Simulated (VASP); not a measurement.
Four VASP jobs (plane waves, PAW):

A. BaGaGeH (space group P3m1), 4 atoms, PBEsol, static run, 400 eV, 7×7×5 Γ-centred mesh
B. Mg$_{2}$Si (antifluorite), 3 atoms, LDA, static run, 520 eV, 7×7×7 Γ-centred mesh
C. InAs (relaxed from the WC structure, space group P-6m2), 2 atoms, r2SCAN, static run, 400 eV, 12×12×12 Γ-centred mesh
D. CuI (relaxed from the WC structure, space group P-6m2), 2 atoms, r2SCAN+SOC, static run, 400 eV, 7×7×7 Γ-centred mesh

The timings are rough (shared machines, no repeats); factors under 2 mean little.

Question: Order them by core time, cheapest first.

Answer: B (10 core-seconds), A (50 core-seconds), C (9 core-minutes), D (30 core-minutes)
